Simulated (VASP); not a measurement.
Consider the following.

```xyz
5
Lattice="3.9464 0.0000 0.0000 0.0000 3.9464 0.0000 0.0000 0.0000 3.9464" Properties=species:S:1:pos:R:3 pbc="T T T"
Na     0.0000     0.0000     0.0000
Nb     1.9732     1.9732     1.9732
O      1.9732     1.9732     0.0000
O      0.0000     1.9732     1.9732
O      1.9732     0.0000     1.9732
```

These are r2SCAN meta-GGA, VASP's PBE PAW potentials (set 64) (plane waves; VASP 6.6.1) values and carry that method's errors. Run with 520 eV cut-off, 6×6×6 Γ-centred mesh, tetrahedra with Blöchl corrections, potentials Na_pv Nb_sv O.

Q: Tabulate the total density of states (states/eV per cell) against energy (eV; zero at the valence-band maximum or, without a gap, the Fermi level).

A: 
```
E (eV) | DOS (states/eV)
    -9.97 |  0.00
    -9.61 |  0.00
    -9.13 |  0.00
    -8.77 |  0.00
    -8.41 |  0.00
    -7.93 |  0.00
    -7.57 |  0.00
    -7.21 |  0.00
    -6.85 |  0.00
    -6.37 |  0.00
    -6.01 |  0.00
    -5.65 | ##### 1.14
    -5.17 | ######### 1.84
    -4.81 | ############ 2.45
    -4.45 | ################ 3.46
    -3.97 | ############## 3.00
    -3.61 | ############### 3.22
    -3.25 | ################## 3.88
    -2.77 | ##################### 4.49
    -2.41 | ############ 2.65
    -2.05 | ################## 3.86
    -1.69 | ####### 1.53
    -1.21 | ############################## 6.38
    -0.85 | ###################### 4.77
    -0.49 | ########### 2.28
    -0.01 | ## 0.51
     0.35 |  0.00
     0.71 |  0.00
     1.19 |  0.00
     1.55 |  0.00
     1.91 |  0.00
     2.39 | ## 0.36
     2.75 | #### 0.78
     3.11 | ###### 1.19
     3.47 | ##### 1.13
     3.95 | ####### 1.42
     4.31 | ############ 2.56
     4.67 | ################ 3.42
     5.15 | ######### 2.02
     5.51 | ######## 1.70
```
Within 2 eV below the valence-band maximum the largest weight inside VASP's projection spheres is O p.

The structure comes from a computed database's NaNbO3 entry (Pm-3m); how it stands against other phases isn't given here. It was relaxed first.
